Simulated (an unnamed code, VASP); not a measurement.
# InH: VASP beside the unnamed code, part 2 of 2

Wanted: the spread between two codes on one cell, functional and k mesh. The cell is generated by rule, not measured, and may not be a known phase. The cell is taken from a series of runs on this material, whose earlier steps may have relaxed, scaled, displaced or heated it; both programs get it as it stands.

VASP 6.6.1 and the unnamed code.

So far. Step 2 (unnamed code: single point, PBEsol, pair 1): The run ends at a pressure of 0.10 GPa, with forces up to 0.33 eV/Å. Step 3 (VASP: single point, PBEsol, pair 1): The run ends at a pressure of -0.05 GPa, with forces up to 0.33 eV/Å.

The structure was built from a prototype and need not be the compound's stable phase.

**5. The unnamed code: single point, PBEsol, pair 2**

Level of this step: the unnamed code beside VASP: Kohn-Sham DFT, plane waves, PBEsol (unnamed code).

A single point takes one fixed geometry, so differences don't come from the geometry; what else differs is listed under the comparison.

The cell is taken from a series of runs on this material, whose earlier steps may have relaxed, scaled, displaced or heated it; both programs get it as it stands.

input.yaml reads:

```yaml
crystal:
  lattice:
    - [-3.325888386, 2.5922e-06, 0.0]
    - [0.0, 0.0, -6.2413504719]
    - [-1.6629509277, -8.6409102011, 0.0]
  atoms:
    - { symbol: In, position: [0.3332835643, 6.3079e-06, 0.3334328715] }
    - { symbol: In, position: [4.97673e-05, -6.3077e-06, -9.95346e-05] }
    - { symbol: In, position: [0.6666666666, 0.0, 0.6666666667] }
    - { symbol: In, position: [0.3333831024, 0.5000063079, 0.3332337952] }
    - { symbol: In, position: [-4.97673e-05, 0.4999936923, 9.95346e-05] }
    - { symbol: In, position: [0.6666666667, 0.5, 0.6666666666] }
    - { symbol: H, position: [0.7777777778, 0.7310795068, 0.4444444444] }
    - { symbol: H, position: [0.4444444444, 0.8012709551, 0.1111111111] }
    - { symbol: H, position: [0.1111111111, 0.7176488517, 0.7777777778] }
    - { symbol: H, position: [0.2222222222, 0.2823511103, 0.5555555556] }
    - { symbol: H, position: [0.8888888889, 0.1987295248, 0.2222222222] }
    - { symbol: H, position: [0.5555555556, 0.2689205384, 0.8888888889] }
kpoints:
  mp_grid: { grid: [10, 6, 10] }
hamiltonian:
  xc: pbesol
scf:
  occupations: { method: methfessel_paxton, width: 0.15 }
output:
  forces: true
  stress: true
  eigenvalues: true
```

The run is started by

```bash
> dft run input.yaml --threads 4 --pin off --max-ram 7168MiB --backend cpu --events-out ev --progress --plain --runs-dir out
```

Numbers of over 12 decimals in the logs are rounded to 6 here.

The program printed:

```text
[...]
Crystal: 12 atoms, lattice volume = 179.368 Å³
Basis set: ecut = 420 eV, 3533 PW (Γ), exchange–correlation on 48×90×120 points (8 copies of the dense FFT grid, shifted against one another)
Bands: 54, of which v1, the nominal top of the filled ones, is band 42 counted from 1 (41 counted from 0)
Symmetry: 4 space group operations
[...]
k-point 0: bands = [... 38 lower, 5.3254, 7.8652, 7.9089, 10.2160, 10.3852, 11.6391, 11.7418, 13.0118, ... 8 higher]
  k-point 1: bands = [... 38 lower, 5.6239, 7.3335, 8.5688, 9.7982, 10.5875, 11.1024, 12.4261, 13.0508, ... 8 higher]
  k-point 2: bands = [... 38 lower, 6.0765, 7.0401, 9.2525, 9.3117, 10.0186, 11.4004, 12.6479, 13.3707, ... 8 higher]
  k-point 171: bands = [... 38 lower, 6.0345, 6.0513, 7.2768, 7.2828, 9.4302, 9.4636, 10.7686, 10.8771, ... 8 higher]
[key lines of the parts left out:]
SCF converged after 7 iterations
Free energy (F): -33240.916290 eV
Fermi energy:    9.062901 eV
P = ⅓ Tr σ = 0.2023 GPa (2.023 kbar)
```

Elapsed: 30 s, on 4 threads of Arm Neoverse V1, shared host.

The run ends at a pressure of 0.20 GPa, with forces up to 0.43 eV/Å.

**6. VASP: single point, PBEsol, pair 2**

The same cell, functional, mesh and smearing now go to VASP, with its own data sets.

INCAR reads:

```
SYSTEM = InH
PREC = Accurate
ENCUT = 500
EDIFF = 1E-06
NELM = 120
ISMEAR = 1
SIGMA = 0.15
LREAL = .FALSE.
ALGO = Normal
GGA = PS
NBANDS = 54
LORBIT = 11
LWAVE = .FALSE.
LCHARG = .FALSE.
ISIF = 2
LASPH = .TRUE.
GGA_COMPAT = .FALSE.
KPAR = 2
```

POSCAR reads:

```
InH
1.0
   -3.3258883860      0.0000025922      0.0000000000
    0.0000000000      0.0000000000     -6.2413504719
   -1.6629509277     -8.6409102011      0.0000000000
In H
6 6
Direct
    0.3332835643      0.0000063079      0.3334328716
    0.0000497673      0.9999936923      0.9999004654
    0.6666666658      0.0000000001      0.6666666685
    0.3333831006      0.5000063079      0.3332337988
    0.9999502309      0.4999936923      0.0000995382
    0.6666666658      0.5000000001      0.6666666685
    0.7777777769      0.7310794843      0.4444444463
    0.4444444436      0.8012707152      0.1111111130
    0.1111111102      0.7176488708      0.7777777796
    0.2222222213      0.2823511294      0.5555555574
    0.8888888880      0.1987292849      0.2222222241
    0.5555555547      0.2689205159      0.8888888908
```

KPOINTS reads:

```
Automatic mesh
0
Gamma
10 6 10
0 0 0
```

PAW data sets: In_d and H (PBE family, release 64).

The run is started by

```bash
> mpirun -np 2 vasp_std
```

The program printed:

```text
[banner, memory and clock lines left out]
running    2 mpi-ranks, on    1 nodes
[...]
[... a notice as in an earlier step ...]

 LDA part: xc-table for (Slater+PW92), standard interpolation
 POSCAR, INCAR and KPOINTS ok, starting setup
[...]
entering main loop
       N       E                     dE             d eps       ncg     rms          rms(c)
DAV:   1     0.875041760878E+03    0.87504E+03   -0.37727E+04 18600   0.203E+03
DAV:   2     0.850533218923E+02   -0.78999E+03   -0.77230E+03 18576   0.524E+02
DAV:   3    -0.264258348485E+02   -0.11148E+03   -0.10856E+03 20238   0.209E+02
DAV:   4    -0.331846700955E+02   -0.67588E+01   -0.66898E+01 22292   0.545E+01
[...]
DAV:  12    -0.322615647911E+02   -0.64840E-05   -0.19893E-04 20878   0.129E-01    0.171E-02
DAV:  13    -0.322615650940E+02   -0.30288E-06   -0.11352E-05 26686   0.338E-02    0.142E-02
DAV:  14    -0.322615650868E+02    0.71323E-08   -0.55485E-07 11730   0.699E-03
   1 F= -.32261565E+02 E0= -.32261598E+02  d E =0.998617E-04
```

Parts of OUTCAR (step 6):

```text
  Total        0.3671198      0.0152476     -0.1554057     -0.0000003     -0.1103232     -0.0000001
  in kB        3.2792351      0.1361967     -1.3881354     -0.0000024     -0.9854437     -0.0000008
  external PRESSURE =       0.6757655 kB  Pullay stress =       0.0000000 kB

 POSITION                                       TOTAL-FORCE (eV/Angst)
 -----------------------------------------------------------------------------------
     -1.66295     -2.88116     -0.00004        -0.000000     -0.221146      0.016904
     -1.66295     -8.64005     -6.24131         0.000000      0.221146     -0.016904
     -3.32589     -5.76061     -0.00000         0.000000      0.000000     -0.000000
     -1.66295     -2.87944     -3.12071         0.000000      0.111713     -0.036060
     -3.32589     -0.00086     -3.12064        -0.000000     -0.111713      0.036060
     -3.32589     -5.76061     -3.12068         0.000000      0.000000     -0.000000
     -3.32589     -3.84040     -4.56292        -0.000000     -0.061439      0.239382
     -1.66294     -0.96010     -5.00101        -0.000000     -0.126036     -0.405392
     -1.66295     -6.72071     -4.47910         0.000000      0.039704      0.383916
     -1.66295     -4.80051     -1.76225        -0.000000     -0.039704     -0.383916
     -3.32589     -1.92020     -1.24034         0.000000      0.126036      0.405392
     -3.32589     -7.68081     -1.67843         0.000000      0.061439     -0.239382
 -----------------------------------------------------------------------------------
    total drift:                                0.000000     -0.000001     -0.000002

  FREE ENERGIE OF THE ION-ELECTRON SYSTEM (eV)
  ---------------------------------------------------
  free  energy   TOTEN  =       -32.2615650868 eV

  energy  without entropy=      -32.2616649485  energy(sigma->0) =      -32.26159837

[... 2 parts as in an earlier step ...]

[... 1 further part left out ...]
[key lines of the parts left out:]
E-fermi :   6.5877
```

The run ends at a pressure of 0.07 GPa, with forces up to 0.42 eV/Å.

**7. Comparison**

Both answers:

```
      quantity  unnamed  VASP  difference
pressure (GPa)    0.20  0.07       +0.13
```

Forces on 9 of the 12 atoms, those with the largest forces and the largest differences (eV/Å; atoms numbered as in POSCAR):

```
atom        unnamed x, y, z           VASP x, y, z
 In1   0.000, -0.219, 0.017   0.000, -0.221, 0.017
 In4   0.000, 0.109, -0.037   0.000, 0.112, -0.036
 In5   0.000, -0.109, 0.037   0.000, -0.112, 0.036
  H7   0.000, -0.061, 0.241   0.000, -0.061, 0.239
  H8  0.000, -0.127, -0.408  0.000, -0.126, -0.405
  H9    0.000, 0.040, 0.386    0.000, 0.040, 0.384
 H10  0.000, -0.040, -0.386  0.000, -0.040, -0.384
 H11    0.000, 0.127, 0.408    0.000, 0.126, 0.405
 H12   0.000, 0.061, -0.241   0.000, 0.061, -0.239
```

The forces differ by 1.3 meV/Å r.m.s., which is 0.8 % of the r.m.s. force of 0.159 eV/Å (both taken over all components).

**8. The unnamed code: single point, PBEsol, pair 3**

A single point takes one fixed geometry, so differences don't come from the geometry; what else differs is listed under the comparison.

The cell is taken from a series of runs on this material, whose earlier steps may have relaxed, scaled, displaced or heated it; both programs get it as it stands.

input.yaml reads:

```yaml
crystal:
  lattice:
    - [-3.325888386, 2.5922e-06, 0.0]
    - [0.0, 0.0, -6.2413504719]
    - [-1.6629509277, -8.6409102011, 0.0]
  atoms:
    - { symbol: In, position: [0.3332633456, 8.8705e-06, 0.3334733089] }
    - { symbol: In, position: [6.99853e-05, -8.8702e-06, -0.0001399705] }
    - { symbol: In, position: [0.6666666666, 0.0, 0.6666666667] }
    - { symbol: In, position: [0.3334033211, 0.5000088705, 0.3331933578] }
    - { symbol: In, position: [-6.99853e-05, 0.4999911298, 0.0001399705] }
    - { symbol: In, position: [0.6666666667, 0.5, 0.6666666666] }
    - { symbol: H, position: [0.7777777778, 0.7233930565, 0.4444444444] }
    - { symbol: H, position: [0.4444444444, 0.8220997807, 0.1111111111] }
    - { symbol: H, position: [0.1111111111, 0.7045061977, 0.7777777778] }
    - { symbol: H, position: [0.2222222222, 0.2954937489, 0.5555555556] }
    - { symbol: H, position: [0.8888888889, 0.1779008943, 0.2222222222] }
    - { symbol: H, position: [0.5555555556, 0.2766070072, 0.8888888889] }
kpoints:
  mp_grid: { grid: [10, 6, 10] }
hamiltonian:
  xc: pbesol
scf:
  occupations: { method: methfessel_paxton, width: 0.15 }
output:
  forces: true
  stress: true
  eigenvalues: true
```

The run is started by

```bash
> dft run input.yaml --threads 4 --pin off --max-ram 7168MiB --backend cpu --events-out ev --progress --plain --runs-dir out
```

The program printed:

```text
[...]
Crystal: 12 atoms, lattice volume = 179.368 Å³
Basis set: ecut = 420 eV, 3533 PW (Γ), exchange–correlation on 48×90×120 points (8 copies of the dense FFT grid, shifted against one another)
Bands: 54, of which v1, the nominal top of the filled ones, is band 42 counted from 1 (41 counted from 0)
Symmetry: 4 space group operations
[...]
k-point 0: bands = [... 38 lower, 5.4212, 7.8823, 7.9555, 10.1196, 10.4332, 11.5528, 11.6508, 13.3456, ... 8 higher]
  k-point 1: bands = [... 38 lower, 5.6118, 7.3597, 8.6052, 9.7903, 10.4505, 11.1474, 12.3290, 13.3374, ... 8 higher]
  k-point 2: bands = [... 38 lower, 6.0142, 7.0691, 9.2422, 9.3503, 9.9201, 11.4217, 12.8042, 13.3583, ... 8 higher]
  k-point 171: bands = [... 38 lower, 6.0207, 6.0619, 7.2869, 7.3015, 9.3392, 9.4227, 10.7278, 10.9460, ... 8 higher]
[key lines of the parts left out:]
SCF converged after 7 iterations
Free energy (F): -33241.128748 eV
Fermi energy:    9.093026 eV
P = ⅓ Tr σ = 0.4586 GPa (4.586 kbar)
```

Run time: 30 s. Hardware: 4 threads of Arm Neoverse V1, shared host.

The run ends at a pressure of 0.46 GPa, with forces up to 0.54 eV/Å.

**9. VASP: single point, PBEsol, pair 3**

The same cell, functional, mesh and smearing now go to VASP, with its own data sets.

INCAR is that of step 6.

POSCAR reads:

```
InH
1.0
   -3.3258883860      0.0000025922      0.0000000000
    0.0000000000      0.0000000000     -6.2413504719
   -1.6629509277     -8.6409102011      0.0000000000
In H
6 6
Direct
    0.3332633456      0.0000088705      0.3334733089
    0.0000699853      0.9999911298      0.9998600295
    0.6666666654      0.0000000001      0.6666666692
    0.3334033186      0.5000088705      0.3331933629
    0.9999300123      0.4999911298      0.0001399756
    0.6666666654      0.5000000001      0.6666666692
    0.7777777766      0.7233930248      0.4444444470
    0.4444444432      0.8220994433      0.1111111137
    0.1111111099      0.7045062245      0.7777777803
    0.2222222210      0.2954937757      0.5555555581
    0.8888888877      0.1779005569      0.2222222248
    0.5555555543      0.2766069755      0.8888888914
```

KPOINTS is that of step 6.

The run is started by

```bash
> mpirun -np 2 vasp_std
```

The program printed:

```text
[... set-up lines as in an earlier step ...]
 entering main loop
       N       E                     dE             d eps       ncg     rms          rms(c)
DAV:   1     0.875799798229E+03    0.87580E+03   -0.37735E+04 18594   0.203E+03
DAV:   2     0.850603363255E+02   -0.79074E+03   -0.77295E+03 18576   0.524E+02
DAV:   3    -0.266676510924E+02   -0.11173E+03   -0.10885E+03 20264   0.210E+02
DAV:   4    -0.334200185149E+02   -0.67524E+01   -0.66878E+01 22204   0.547E+01
[...]
DAV:  12    -0.324729031332E+02    0.52387E-05   -0.14951E-04 26358   0.804E-02    0.214E-02
DAV:  13    -0.324729043375E+02   -0.12043E-05   -0.14253E-05 22462   0.229E-02    0.155E-02
DAV:  14    -0.324729043937E+02   -0.56199E-07   -0.44291E-07 11796   0.451E-03
   1 F= -.32472904E+02 E0= -.32473840E+02  d E =0.280758E-02
```

From OUTCAR (step 9):

```text
  Total        1.0431407      0.3443523     -0.2756327     -0.0000005     -0.1992923     -0.0000002
  in kB        9.3176779      3.0758683     -2.4620425     -0.0000049     -1.7801449     -0.0000014
  external PRESSURE =       3.3105012 kB  Pullay stress =       0.0000000 kB

 POSITION                                       TOTAL-FORCE (eV/Angst)
 -----------------------------------------------------------------------------------
     -1.66295     -2.88151     -0.00006        -0.000000     -0.298031      0.035577
     -1.66295     -8.63970     -6.24130         0.000000      0.298031     -0.035577
     -3.32589     -5.76061     -0.00000         0.000000      0.000000      0.000000
     -1.66295     -2.87909     -3.12073         0.000000      0.137721     -0.060175
     -3.32589     -0.00121     -3.12062        -0.000000     -0.137721      0.060175
     -3.32589     -5.76061     -3.12068         0.000000      0.000000      0.000000
     -3.32589     -3.84040     -4.51495        -0.000000     -0.096642      0.331265
     -1.66294     -0.96010     -5.13101        -0.000000     -0.194048     -0.377675
     -1.66295     -6.72071     -4.39707         0.000000      0.052579      0.538368
     -1.66295     -4.80051     -1.84428        -0.000000     -0.052579     -0.538368
     -3.32589     -1.92020     -1.11034         0.000000      0.194048      0.377675
     -3.32589     -7.68081     -1.72640         0.000000      0.096642     -0.331265
 -----------------------------------------------------------------------------------
    total drift:                               -0.000000     -0.000002     -0.000003

  FREE ENERGIE OF THE ION-ELECTRON SYSTEM (eV)
  ---------------------------------------------------
  free  energy   TOTEN  =       -32.4729043937 eV

  energy  without entropy=      -32.4757119734  energy(sigma->0) =      -32.47384025

[... 2 parts as in an earlier step ...]

[... 1 further part left out ...]
[key lines of the parts left out:]
E-fermi :   6.6185
```

The run ends at a pressure of 0.33 GPa, with forces up to 0.54 eV/Å.

**10. Differences**

The two programs side by side:

```
      quantity  unnamed  VASP  difference
pressure (GPa)    0.46  0.33       +0.13
```

Forces on 10 of the 12 atoms, those with the largest forces and the largest differences (eV/Å; atoms numbered as in POSCAR):

```
atom        unnamed x, y, z           VASP x, y, z
 In1   0.000, -0.295, 0.035   0.000, -0.298, 0.036
 In2   0.000, 0.295, -0.035   0.000, 0.298, -0.036
 In4   0.000, 0.135, -0.061   0.000, 0.138, -0.060
 In5   0.000, -0.135, 0.061   0.000, -0.138, 0.060
  H7   0.000, -0.097, 0.334   0.000, -0.097, 0.331
  H8  0.000, -0.194, -0.379  0.000, -0.194, -0.378
  H9    0.000, 0.053, 0.541    0.000, 0.053, 0.538
 H10  0.000, -0.053, -0.541  0.000, -0.053, -0.538
 H11    0.000, 0.194, 0.379    0.000, 0.194, 0.378
 H12   0.000, 0.097, -0.334   0.000, 0.097, -0.331
```

The forces differ by 1.4 meV/Å r.m.s., which is 0.7 % of the r.m.s. force of 0.198 eV/Å (both taken over all components).

**11. What came out**

| Property | Result |
| --- | --- |
| r.m.s. force difference (single point, PBEsol, pair 1) | 1.1 meV/Å |
| r.m.s. force difference (single point, PBEsol, pair 2) | 1.3 meV/Å |
| r.m.s. force difference (single point, PBEsol, pair 3) | 1.4 meV/Å |

The r.m.s. force difference is 1.4 meV/Å (single point, PBEsol, pair 3), within the 12 meV/Å picked in this series as the mark of a large difference. 1 further pair of this series is not shown here. How closely two codes agree says nothing of how well the functional describes the real material.

[Lines on the potential files, build, host, timing and source positions are cut from VASP's logs without a mark.]

[Logs are printed without paths, hosts, clocks, repeated set-up lines and the standing remarks that a program may print on its own settings, such as how far it seeks lower states.]

[Hosts, paths, dates, database ids (printed as entryN), source tags and the programs' standing remarks are cut or masked in the printed files.]

[VASP runs that did not converge can be left out without a line of their own.]
